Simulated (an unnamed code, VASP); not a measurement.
# MoS2 in two plane-wave programs

Aim: how closely do two programs agree when they are given the same cell, functional and k mesh? The cell is taken from a series of runs on this material, whose earlier steps may have relaxed, scaled, displaced or heated it; both programs get it as it stands.

Program: the unnamed code. Level of theory: plane waves, with VASP 6.6.1 beside it; PBEsol. Results are calculated unless marked as measured.

### 1. Starting point

The cell holds 9 atoms: 3 Mo and 6 S. Cell: a = 5.391 Å, b = 5.391 Å, c = 29.504 Å, α = 90.0°, β = 90.0°, γ = 60.0°. It derives from MoS2. Vacuum lies along c.

As a file:

```cif
data_structure
_symmetry_space_group_name_H-M 'P 1'
_symmetry_Int_Tables_number 1
_cell_length_a 5.3914
_cell_length_b 5.3914
_cell_length_c 29.5040
_cell_angle_alpha 90.000
_cell_angle_beta 90.000
_cell_angle_gamma 60.000
_cell_volume 742.71
loop_
_atom_site_label
_atom_site_type_symbol
_atom_site_fract_x
_atom_site_fract_y
_atom_site_fract_z
_atom_site_occupancy
Mo1 Mo 0.28672 0.36258 0.66106 1
Mo2 Mo 0.01737 0.95338 0.66106 1
Mo3 Mo 0.69591 0.68404 0.66106 1
S4 S 0.34465 0.66245 0.60664 1
S5 S 0.99578 0.32623 0.60664 1
S6 S 0.65957 0.01131 0.60664 1
S7 S 0.66667 0.33333 0.71201 1
S8 S 0.33333 0.00000 0.71484 1
S9 S 0.00000 0.66667 0.71961 1
```

### 2. VASP: single point, PBEsol, pair 1

With cell and atoms fixed, the geometry can't cause a difference; cores, projectors, grids and the points listed under the comparison can.

Lines of VASP's logs that name or quote its potential files are left out.

Input file INCAR:

```
SYSTEM = MoS2
PREC = Accurate
ENCUT = 400
EDIFF = 1E-06
NELM = 120
ISMEAR = 1
SIGMA = 0.2
LREAL = .FALSE.
ALGO = Normal
GGA = PS
NBANDS = 48
LASPH = .TRUE.
LORBIT = 11
LWAVE = .FALSE.
LCHARG = .FALSE.
ISIF = 2
LDIPOL = .TRUE.
IDIPOL = 3
DIPOL = 0.5 0.5 0.661
LVHAR = .TRUE.
GGA_COMPAT = .FALSE.
NELMDL = -8
KPAR = 2
```

Input file POSCAR:

```
MoS2
1.0
    0.0000000001     -5.3914331090      0.0000000000
   -4.6691180352     -2.6957165546      0.0000000000
    0.0000000000      0.0000000000    -29.5040000000
Mo S
3 6
Direct
    0.2867178572      0.3625764058      0.6610629067
    0.0173740632      0.9533829953      0.6610629067
    0.6959112677      0.6840392013      0.6610629067
    0.3446490942      0.6624498708      0.6066420157
    0.9957847327      0.3262344992      0.6066420157
    0.6595693611      0.0113142323      0.6066420157
    0.6666677294      0.3333328675      0.7120060592
    0.3333343960      0.9999995341      0.7148387324
    0.0000010627      0.6666662008      0.7196067511
```

Input file KPOINTS:

```
Automatic mesh
0
Gamma
9 9 1
0 0 0
```

The projector-augmented-wave data sets are Mo_sv and S (PBE family, release 64).

Launch:

```sh
$ mpirun -np 2 vasp_std
```

Numbers of over 12 decimals in the logs are rounded to 6 here.

The log of the run:

```text
[banner, memory and clock lines left out]
running    2 mpi-ranks, on    1 nodes
 distrk:  each k-point on    1 cores,    2 groups
 distr:  one band on    1 cores,    1 groups

 POSCAR found type information on POSCAR MoS
 POSCAR found :  2 types and       9 ions
|                                                                             |
|               ----> ADVICE to this user running VASP <----                  |
|                                                                             |
|     You enforced a specific xc type in the INCAR file but a different       |
|     [... a line on the potential file left out ...]
|     I HOPE YOU KNOW WHAT YOU ARE DOING!                                     |
|                                                                             |

 LDA part: xc-table for (Slater+PW92), standard interpolation
 POSCAR, INCAR and KPOINTS ok, starting setup
 FFT: planning ... GRIDC
 FFT: planning ... GRID_SOFT
 FFT: planning ... GRID
 WAVECAR not read
 entering main loop
       N       E                     dE             d eps       ncg     rms          rms(c)
DAV:   1     0.578517502947E+03    0.57852E+03   -0.33968E+04  1920   0.102E+03
DAV:   2    -0.419026552280E+01   -0.58271E+03   -0.56830E+03  2016   0.255E+02
DAV:   3    -0.703900812486E+02   -0.66200E+02   -0.65351E+02  1680   0.818E+01
DAV:   4    -0.723947611961E+02   -0.20047E+01   -0.19771E+01  1848   0.150E+01
DAV:   5    -0.724592010551E+02   -0.64440E-01   -0.64247E-01  1880   0.249E+00
DAV:   6    -0.724610793436E+02   -0.18783E-02   -0.18756E-02  1880   0.423E-01
DAV:   7    -0.724611746285E+02   -0.95285E-04   -0.95252E-04  2024   0.823E-02
DAV:   8    -0.724611773371E+02   -0.27086E-05   -0.27042E-05  1600   0.114E-02    0.440E+01
DAV:   9    -0.692387224243E+02    0.32225E+01   -0.25420E+01  1576   0.240E+01    0.162E+01
DAV:  10    -0.689501551169E+02    0.28857E+00   -0.14509E+01  1600   0.179E+01    0.110E+01
DAV:  11    -0.679110062043E+02    0.10391E+01   -0.33752E+00  1664   0.922E+00    0.410E+00
DAV:  12    -0.679516915100E+02   -0.40685E-01   -0.50948E-01  2008   0.272E+00    0.220E+00
DAV:  13    -0.679120436939E+02    0.39648E-01   -0.14842E-01  1632   0.191E+00    0.646E-01
DAV:  14    -0.679098360726E+02    0.22076E-02   -0.12287E-02  1760   0.471E-01    0.460E-01
[...]
DAV:  24    -0.679105050152E+02   -0.51315E-04   -0.21737E-06  1304   0.364E-03    0.380E-03
DAV:  25    -0.679105251725E+02   -0.20157E-04   -0.27492E-07  1104   0.177E-03    0.238E-03
DAV:  26    -0.679105492063E+02   -0.24034E-04   -0.62333E-07  1176   0.168E-03    0.972E-04
DAV:  27    -0.679105568472E+02   -0.76409E-05   -0.10308E-07  1064   0.898E-04    0.374E-04
DAV:  28    -0.679105676454E+02   -0.10798E-04   -0.41026E-07  1144   0.117E-03    0.766E-04
DAV:  29    -0.679105689279E+02   -0.12824E-05   -0.27941E-08  1072   0.509E-04    0.622E-04
DAV:  30    -0.679105714960E+02   -0.25682E-05   -0.52644E-08  1032   0.533E-04    0.234E-04
DAV:  31    -0.679105717305E+02   -0.23452E-06   -0.12670E-08   920   0.320E-04
   1 F= -.67910572E+02 E0= -.67915628E+02  d E =0.151700E-01
```

Parts of OUTCAR (step 2):

```text
ion  position               nearest neighbor table
   1  0.287  0.363  0.661-   5 2.32   9 2.35   4 2.41   8 2.43   7 2.48   6 2.53   3 2.76   2 2.76
                             2 3.19   3 3.19   2 3.42   3 3.42
   2  0.017  0.953  0.661-   4 2.32   9 2.35   6 2.41   8 2.43   7 2.48   5 2.53   3 2.76   1 2.76
                             3 3.19   1 3.19   1 3.42   3 3.42
   3  0.696  0.684  0.661-   6 2.32   9 2.35   5 2.41   8 2.43   7 2.48   4 2.53   1 2.76   2 2.76
                             2 3.19   1 3.19   1 3.42   2 3.42
   4  0.345  0.662  0.607-   2 2.32   1 2.41   3 2.53
   5  0.996  0.326  0.607-   1 2.32   3 2.41   2 2.53
   6  0.660  0.011  0.607-   3 2.32   2 2.41   1 2.53
   7  0.667  0.333  0.712-   3 2.48   2 2.48   1 2.48
   8  0.333  1.000  0.715-   2 2.43   3 2.43   1 2.43
   9  0.000  0.667  0.720-   3 2.35   1 2.35   2 2.35

  LATTYP: Found a hexagonal cell.
 ALAT       =     5.3914331091
 C/A-ratio  =     5.4723854313

 Subroutine GETGRP returns: Found  3 space group operations
 (whereof  1 operations were pure point group operations)

The static configuration has the point symmetry C_1 .
 The point group associated with its full space group is C_3 .

 Found     15 irreducible k-points:

   k-points           NKPTS =     15   k-points in BZ     NKDIM =     15   number of bands    NBANDS=     48

   dimension x,y,z NGX =    36 NGY =   36 NGZ =  192
   dimension x,y,z NGXF=    72 NGYF=   72 NGZF=  384

   ENCUT  =  400.0 eV  29.40 Ry    5.42 a.u.   8.79  8.79 48.11*2*pi/ulx,y,z

   NELECT =      78.0000    total number of electrons

 k-points in reciprocal lattice and weights: Automatic mesh
   0.00000000  0.00000000  0.00000000       0.012
   0.11111111 -0.00000000  0.00000000       0.074
   0.22222222 -0.00000000  0.00000000       0.074
   0.33333333 -0.00000000  0.00000000       0.074
   0.44444444 -0.00000000  0.00000000       0.074
   0.22222222  0.11111111  0.00000000       0.074
   0.33333333  0.11111111  0.00000000       0.074
   0.22222222 -0.11111111  0.00000000       0.074
   0.44444444  0.11111111  0.00000000       0.074
[...]
0.33333333 -0.22222222  0.00000000       0.074
  -0.33333333  0.33333333  0.00000000       0.025

 dipolmoment           0.000000      0.000000     -0.029142 electrons x Angstroem

 average (electrostatic) potential at core
       1 -84.4406       2 -84.4406       3 -84.4406       4 -94.4818       5 -94.4818
       6 -94.4818       7 -93.7899       8 -94.3117       9 -94.5569

 E-fermi :  -2.4667

 k-point     1 :       0.0000    0.0000    0.0000
  band No.  band energies     occupation
    ...
     36      -3.2267      2.00000
     37      -3.2267      2.00000
     38      -2.5748      1.78289
     39      -2.5748      1.78289
     40      -2.4930      1.22081
     41      -1.8902     -0.00035
     42      -1.8902     -0.00035
     43      -1.2673     -0.00000
     44      -0.5922     -0.00000
     45      -0.5922     -0.00000
    ...

 k-point     2 :       0.1111   -0.0000    0.0000
  band No.  band energies     occupation
    ...
     35      -3.9565      2.00000
     36      -3.4301      2.00000
     37      -3.3872      2.00000
     38      -2.9174      2.00648
     39      -2.6380      2.00629
     40      -2.3579      0.21338
     41      -1.8577     -0.00014
     42      -1.7470     -0.00000
     43      -1.0720     -0.00000
     44      -0.5196     -0.00000
    ...

 k-point     3 :       0.2222   -0.0000    0.0000
  band No.  band energies     occupation
    ...
     35      -4.2436      2.00000
     36      -3.7986      2.00000
     37      -3.6605      2.00000
     38      -3.2619      2.00000
     39      -2.7633      2.05680
     40      -2.3036      0.01232
     41      -1.7593     -0.00001
     42      -1.5438     -0.00000
     43      -0.7696     -0.00000
     44      -0.3696     -0.00000
    ...

  Total        4.7969467      4.7969467     -3.5369601      0.0000000      0.0000000     -0.0000000
  in kB       10.3479782     10.3479782     -7.6299337      0.0000000      0.0000000     -0.0000000
  external PRESSURE =       4.3553409 kB  Pullay stress =       0.0000000 kB

  energy-cutoff  :      400.00
  volume of cell :      742.71
      direct lattice vectors                 reciprocal lattice vectors
     0.000000000 -5.391433109  0.000000000     0.107086605 -0.185479441  0.000000000
    -4.669118035 -2.695716555  0.000000000    -0.214173211 -0.000000000  0.000000000
     0.000000000  0.000000000-29.504000000     0.000000000  0.000000000 -0.033893709

 POSITION                                       TOTAL-FORCE (eV/Angst)
 -----------------------------------------------------------------------------------
     -1.69291     -2.52322    -19.50400         0.828568     -0.076538     -0.213956
     -4.45146     -2.66372    -19.50400        -0.480567     -0.679292     -0.213956
     -3.19386     -5.59593    -19.50400        -0.348000      0.755830     -0.213956
     -3.09306     -3.64393    -17.89837         0.160649      0.067189     -0.231863
     -1.52323     -6.24814    -17.89837        -0.138512      0.105531     -0.231863
     -0.05283     -3.58652    -17.89837        -0.022137     -0.172720     -0.231863
     -1.55637     -4.49287    -21.00703         0.000000     -0.000000      0.795047
     -4.66912     -4.49287    -21.09060         0.000000     -0.000000      0.345114
     -3.11274     -1.79715    -21.23128         0.000000      0.000000      0.197296
 -----------------------------------------------------------------------------------
    total drift:                                0.000001      0.000000      0.000168

  FREE ENERGIE OF THE ION-ELECTRON SYSTEM (eV)
  ---------------------------------------------------
  free  energy   TOTEN  =       -67.9105717305 eV

  energy  without entropy=      -67.9257417216  energy(sigma->0) =      -67.91562839

 vacuum level on the upper side and lower side of the slab         2.841         2.632

 total charge
# of ion       s       p       d       tot
------------------------------------------
    1        2.311   6.236   3.982  12.530
    2        2.311   6.236   3.982  12.530
    3        2.311   6.236   3.982  12.530
    4        1.362   2.314   0.000   3.676
    5        1.362   2.314   0.000   3.676
    6        1.362   2.314   0.000   3.676
    7        1.354   2.336   0.000   3.690
    8        1.362   2.311   0.000   3.672
    9        1.367   2.302   0.000   3.669
--------------------------------------------------
tot         15.102  32.598  11.947  59.647

[... 3 further parts left out ...]
```

This run has no spin polarisation, so a moment on Mo, if there is one, isn't seen. The gap is under twice the smearing width, so the edge states are partly filled and the run can't tell a small gap from a semimetal. The PAW data sets were made with PBE, which is usual practice but a small mismatch for other functionals. Methfessel-Paxton smearing is not meant for a cell with a gap.

(Continued in part 2 of 3.)

[Lines on the potential files, build, host, timing and source positions are cut from VASP's logs without a mark.]

[Logs are printed without paths, hosts, clocks, repeated set-up lines and the standing remarks that a program may print on its own settings, such as how far it seeks lower states.]

[Hosts, paths, dates, database ids (printed as entryN), source tags and the programs' standing remarks are cut or masked in the printed files.]

[VASP runs that did not converge can be left out without a line of their own.]
